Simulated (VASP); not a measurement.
# CaSnBH (P3m1) in VASP: vibrations by perturbation theory with PBEsol

Aim: the vibrations by perturbation theory of CaSnBH with PBEsol.

All numbers are computed with VASP 6.6.1; they aren't measurements. Logs are shortened: lines on timing, memory, paths and dates and some standing lists are left out, and cuts for length are marked.

### 1 The cell of the first run

Symmetry: P3m1, No. 156, trigonal system. Conventional cell: a = 3.861 Å, b = 3.861 Å, c = 4.826 Å, α = 90.00°, β = 90.00°, γ = 120.00°. Within 3.0 Å of Ca (site symmetry 3m) lie 3 H at 2.25 Å and 3 B at 2.71 Å. Within 1.7 Å of B (site symmetry 3m) lie 1 H at 1.27 Å. Sn (site symmetry 3m) has 3 B at 2.38 Å and 3 H at 3.07 Å within 3.1 Å. H (site symmetry 3m) has 1 B at 1.27 Å within 1.7 Å.

### 2 Vibrations by perturbation theory, PBEsol

The input, INCAR:

```
PREC = Accurate ; ENCUT = 520
EDIFF = 1E-8 ; ISMEAR = 0
SIGMA = 0.01 ; LREAL = False
LASPH = True ; NELM = 60
ALGO = Normal ; ISIF = 2
LWAVE = False ; LCHARG = True
GGA = PS ; IBRION = 8
NSW = 1
```

The input, KPOINTS:

```
regular mesh
0
Gamma
  10 10 6
```

The input, POSCAR:

```
CaSnBH
1.0
    3.8605009769      0.0000027003      0.0000000000
   -1.9302528270      3.3432905671      0.0000000000
    0.0000000000      0.0000000000      4.8258236521
Ca B Sn H
1 1 1 1
Direct
    0.0000000000      0.0000000000     -0.0352350463
    0.6666666667      0.3333333333      0.6448713829
    0.3333333333      0.6666666667      0.4710556880
    0.6666666667      0.3333333333      0.9086079754
```

Potentials or basis: VASP PAW PBE potentials, release 64 (Ca_sv, B, Sn_d, H).

On the command line:

```bash
> cat potpaw_PBE.64/Ca_sv/POTCAR potpaw_PBE.64/B/POTCAR potpaw_PBE.64/Sn_d/POTCAR potpaw_PBE.64/H/POTCAR > POTCAR
> mpirun -np 1 vasp_std > vasp.out
```

OUTCAR:

```text
PREC = Accurate
   ENCUT = 520
   EDIFF = 1E-8
   ISMEAR = 0
   LREAL = False
   LASPH = True
   NELM = 60
   ISIF = 2
   GGA = PS
   IBRION = 8
   NSW = 1

 ion  position               nearest neighbor table
   1  0.000  0.000  0.965-   3 3.26   3 3.26   3 3.26   3 3.31   3 3.31   3 3.31
   2  0.667  0.333  0.645-   4 1.27   3 2.38   3 2.38   3 2.38
   3  0.333  0.667  0.471-   2 2.38   2 2.38   2 2.38   1 3.26   1 3.26   1 3.26   1 3.31   1 3.31
                             1 3.31
   4  0.667  0.333  0.909-   2 1.27

  LATTYP: Found a hexagonal cell.
 ALAT       =     3.8605009769
 C/A-ratio  =     1.2500511413

  Lattice vectors:

 A1 = (   3.8605009769,   0.0000027003,   0.0000000000)
 A2 = (  -1.9302528270,   3.3432905671,   0.0000000000)
 A3 = (   0.0000000000,   0.0000000000,   4.8258236521)

Analysis of symmetry for initial positions (statically):
=====================================================================
 Subroutine PRICEL returns:
 Original cell was already a primitive cell.

 Routine SETGRP: Setting up the symmetry group for a
 hexagonal supercell.

 Subroutine GETGRP returns: Found  6 space group operations
 (whereof  6 operations were pure point group operations)
 out of a pool of 24 trial point group operations.

The static configuration has the point symmetry C_3v.

Analysis of symmetry for dynamics (positions and initial velocities):
=====================================================================
 Subroutine PRICEL returns:
 Original cell was already a primitive cell.

 Routine SETGRP: Setting up the symmetry group for a
 hexagonal supercell.

 Subroutine GETGRP returns: Found  6 space group operations
 (whereof  6 operations were pure point group operations)
 out of a pool of 24 trial point group operations.

The dynamic configuration has the point symmetry C_3v.

 Subroutine INISYM returns: Found  6 space group operations
 (whereof  6 operations are pure point group operations),
 and found     1 'primitive' translations

----------------------------------------------------------------------------------------

                                     Primitive cell

  volume of cell :      62.2859

  direct lattice vectors                    reciprocal lattice vectors
     3.860500977  0.000002700  0.000000000     0.259033634  0.149553380  0.000000000
    -1.930252827  3.343290567  0.000000000    -0.000000209  0.299106397  0.000000000
     0.000000000  0.000000000  4.825823652     0.000000000  0.000000000  0.207218513

  length of vectors
     3.860500977  3.860500977  4.825823652     0.299106397  0.299106397  0.207218513

  position of ions in fractional coordinates (direct lattice)
     0.000000000  0.000000000  0.964764954
     0.666666667  0.333333333  0.644871383
     0.333333333  0.666666667  0.471055688
     0.666666667  0.333333333  0.908607975

  ion indices of the primitive-cell ions
   primitive index   ion index
                 1           1
                 2           2
                 3           3
                 4           4

----------------------------------------------------------------------------------------

 KPOINTS: regular mesh

Automatic generation of k-mesh.
 Grid dimensions read from file:
 generate k-points for:   10   10    6

 Generating k-lattice:

  Cartesian coordinates                     Fractional coordinates (reciprocal lattice)
     0.025903363  0.014955338  0.000000000     0.100000000  0.000000000  0.000000000
    -0.000000021  0.029910640  0.000000000    -0.000000000  0.100000000  0.000000000
     0.000000000  0.000000000  0.034536419     0.000000000  0.000000000  0.166666667

  Length of vectors
     0.029910640  0.029910640  0.034536419

  Shift w.r.t. Gamma in fractional coordinates (k-lattice)
[... 68 lines left out ...]
   EFERMI_NEDOS =   21; number of points for ismear=-14 and -15
   IALGO  =     38    algorithm
   IMIX   =      4    mixing-type and parameters
     AMIX     =   0.40;   BMIX     =  1.00
     AMIX_MAG =   1.60;   BMIX_MAG =  1.00
  volume/ion in A,a.u.               =      15.57       105.08
  Fermi-wavevector in a.u.,A,eV,Ry     =   1.254097  2.369899 21.398680  1.572759
  Thomas-Fermi vector in A             =   2.387918
   LORBIT       =      0    0 simple, 1 ext, 2 COOP (PROOUT), +10 PAW based schemes
   GGA     = PS    functional components
   LHFCALC =     F    Hartree Fock is set to
   AEXX    =    0.0000 exact exchange contribution
   IVDW    =     0    specifies the selected vdW correction
   LEPSILON=     F    determine dielectric tensor
   LRPA    =     F    only Hartree local field effects (RPA)
 non-spin polarized calculation
 Gauss-broadening in eV      SIGMA  =   0.01
  energy-cutoff  :      520.00
  volume of cell :       62.29
 maximum number of plane-waves:      1696
 NGX is ok and might be reduce to    30
   NGX = 15   NGY = 15   NGZ = 17

--------------------------------------- Ionic step        1  -------------------------------------------

 number of electron      28.0000006 magnetization

 Free energy of the ion-electron system (eV)
  ---------------------------------------------------
  ext. energy  EPLUGINS =         0.00000000
  ---------------------------------------------------
  free energy    TOTEN  =       -17.84904492 eV

  energy without entropy =      -17.84904492  energy(sigma->0) =      -17.84904492

 E-fermi :   5.6791     XC(G=0): -10.2758

 val. band max:        5.5063124521   @ k =   0.0000   0.0000   0.5000
 cond. band min:       6.6763671362   @ k =   0.3000   0.3000   0.0000
 fundamental gap:      1.1700546840
 Fermi energy:         5.6790964871

 k-point     1 :       0.0000    0.0000    0.0000
  band No.  band energies     occupation
      1     -34.8267      2.00000
      2     -16.0149      2.00000
      3     -15.9094      2.00000
      4     -15.9094      2.00000
      5     -14.9940      2.00000
      6     -14.9940      2.00000
[... 481 lines left out ...]
      5     -15.0114      2.00000
      6     -14.9579      2.00000
[... 10 lines left out ...]
     17       9.2366      0.00000
     18       9.4744      0.00000

 [... further k-points ...]

------------------------ aborting loop because EDIFF is reached ----------------------------------------

  FORCE on cell =-STRESS in cart. coord.  units (eV):
  Direction    XX          YY          ZZ          XY          YZ          ZX
  --------------------------------------------------------------------------------------
  -------------------------------------------------------------------------------------
  Total        0.0064380      0.0064380      0.0397492     -0.0000000     -0.0000000      0.0000000
  in kB        0.1656043      0.1656043      1.0224665     -0.0000000     -0.0000000      0.0000000
  external PRESSURE =       0.4512250 kB  Pullay stress =       0.0000000 kB

 VOLUME and BASIS-vectors are now :
 -----------------------------------------------------------------------------
  energy-cutoff  :      520.00
  volume of cell :       62.29
      direct lattice vectors                 reciprocal lattice vectors
     3.860500977  0.000002700  0.000000000     0.259033634  0.149553380  0.000000000
    -1.930252827  3.343290567  0.000000000    -0.000000209  0.299106397  0.000000000
     0.000000000  0.000000000  4.825823652     0.000000000  0.000000000  0.207218513

 POSITION                                       TOTAL-FORCE (eV/Angst)
 -----------------------------------------------------------------------------------
      0.00000      0.00000      4.65579         0.000000     -0.000000      0.016587
      1.93025      1.11443      3.11204         0.000000     -0.000000     -0.027934
     -0.00000      2.22886      2.27323        -0.000000      0.000000      0.001204
      1.93025      1.11443      4.38478         0.000000     -0.000000      0.010144
 -----------------------------------------------------------------------------------
    total drift:                               -0.000000     -0.000000      0.000465

  FREE ENERGIE OF THE ION-ELECTRON SYSTEM (eV)
  ---------------------------------------------------
  free  energy   TOTEN  =       -17.8490449222 eV

  energy  without entropy=      -17.8490449222  energy(sigma->0) =      -17.84904492

[... ionic steps 2 to 12 ...]

--------------------------------------- Ionic step       13  -------------------------------------------

------------------------ aborting loop because EDIFF is reached ----------------------------------------

[... ionic steps 14 to 14 ...]

--------------------------------------- Ionic step       15  -------------------------------------------

 Free energy of the ion-electron system (eV)
  ---------------------------------------------------
  ---------------------------------------------------
  free energy    TOTEN  =        -0.01950306 eV

  energy without entropy =       -0.01950306

------------------------ aborting loop because EDIFF is reached ----------------------------------------

 INTERNAL STRAIN TENSOR  FOR ION    4  DIRECTION 3   (eV/Angst):
 -----------------------------------------------------------------------------
     0.74608 -0.00000 -0.00000
    -0.00000  0.74608  0.00000
    -0.00000 -0.00000-16.46888

 INTERNAL STRAIN TENSOR FOR ION    4 for displacements in x,y,z  (eV/Angst):
          X           Y           Z          XY          YZ          ZX
  --------------------------------------------------------------------------------
  x     0.00000    -0.00000     0.00000    -1.76922     0.00000    -2.33319
  y    -1.76922     1.76922     0.00000    -0.00000    -2.33367     0.00000
  z     0.74608     0.74608   -16.46888    -0.00000     0.00000    -0.00000

 SECOND DERIVATIVES (NOT SYMMETRIZED)
 ------------------------------------
               1X          1Y          1Z          2X          2Y          2Z          3X          3Y          3Z          4X          4Y          4Z
  1X    -4.789183    0.000000    0.000000    1.601350   -0.000000    0.000000    1.352738   -0.000000    0.000000    1.835095   -0.000000    0.000000
  1Y     0.000000   -4.789183    0.000000   -0.000000    1.601350   -0.000000   -0.000000    1.352738   -0.000000   -0.000000    1.835095    0.000000
  1Z    -0.000000   -0.000000   -5.183193   -0.000000    0.000000    0.348050    0.000000    0.000000    4.665401    0.000000   -0.000000    0.169743
  2X     1.595370   -0.000000   -0.000000   -9.159815    0.000000   -0.000000    6.336814   -0.000000   -0.000000    1.227631   -0.000000    0.000000
  2Y    -0.000000    1.595370    0.000000    0.000000   -9.159815    0.000000   -0.000000    6.336814    0.000000   -0.000000    1.227631    0.000000
  2Z     0.000000   -0.000000    0.344991   -0.000000    0.000000  -17.380521   -0.000000    0.000000    4.379499   -0.000000   -0.000000   12.656032
  3X     1.347411   -0.000000    0.000000    6.338155   -0.000000    0.000000   -8.280048    0.000000   -0.000000    0.594482   -0.000000   -0.000000
  3Y    -0.000000    1.347411    0.000000   -0.000000    6.338155    0.000000    0.000000   -8.280048   -0.000000   -0.000000    0.594482    0.000000
  3Z     0.000000    0.000000    4.681852   -0.000000    0.000000    4.400427    0.000000    0.000000  -10.065413    0.000000    0.000000    0.983134
  4X     1.823338   -0.000000    0.000000    1.226768   -0.000000    0.000000    0.599513   -0.000000   -0.000000   -3.649618    0.000000    0.000000
  4Y    -0.000000    1.823338    0.000000   -0.000000    1.226768    0.000000   -0.000000    0.599513    0.000000    0.000000   -3.649618    0.000000
  4Z     0.000000    0.000000    0.162957   -0.000000   -0.000000   12.657014    0.000000    0.000000    0.970577    0.000000    0.000000  -13.790548

 Eigenvectors and eigenvalues of the dynamical matrix
 ----------------------------------------------------

   1 f  =   60.355606 THz   379.225459 2PiTHz 2013.246323 cm-1   249.610619 meV
             X         Y         Z           dx          dy          dz
      0.000000  0.000000  4.655786    -0.000000   -0.000000   -0.001379
      1.930250  1.114432  3.112036    -0.000000   -0.000000   -0.278028
     -0.000002  2.228861  2.273232    -0.000000   -0.000000   -0.003506
      1.930250  1.114432  4.384782     0.000000    0.000000    0.960566
[... 71 lines left out ...]
  12 f/i=    0.011176 THz     0.070221 2PiTHz    0.372790 cm-1     0.046220 meV
             X         Y         Z           dx          dy          dz
      0.000000  0.000000  4.655786    -0.000000    0.000000    0.484940
      1.930250  1.114432  3.112036    -0.000000    0.000000    0.252545
     -0.000002  2.228861  2.273232    -0.000000    0.000000    0.833757
      1.930250  1.114432  4.384782    -0.000000    0.000000    0.076836

--------------------------------------------------------------------------------------------------------

 ELASTIC MODULI CONTR FROM IONIC RELAXATION (kBar)
 Direction    XX          YY          ZZ          XY          YZ          ZX
 --------------------------------------------------------------------------------
 XX         -38.3587     15.3127    -12.9988      0.0000    -14.4855      0.0000
 YY          15.3127    -38.3587    -12.9988      0.0000     14.4855     -0.0000
 ZZ         -12.9988    -12.9988   -665.5678      0.0000      0.0000     -0.0000
 XY           0.0000      0.0000      0.0000    -26.8357     -0.0000    -16.7392
 YZ         -14.4855     14.4855      0.0000     -0.0000   -164.7911      0.0000
 ZX           0.0000     -0.0000     -0.0000    -16.7392      0.0000   -180.3873
 --------------------------------------------------------------------------------
```

It took 30 min on 1 thread of Intel Xeon 6975P-C (Granite Rapids), shared host; peak memory 0.89 GiB.

Results:

```
Highest phonon frequency at Γ : 2013 cm⁻¹
```

Phonon frequencies in cm⁻¹ (negative: imaginary):
| q point | frequencies |
| --- | --- |
| (0.000, 0.000, 0.000) | 0 0 0 173 173 214 383 483 483 1006 1006 2013 |

Caveat: the PAW data sets were made with another functional, which shifts forces and pressure a little; spin-orbit coupling is left out, which moves the levels of the heavy elements.
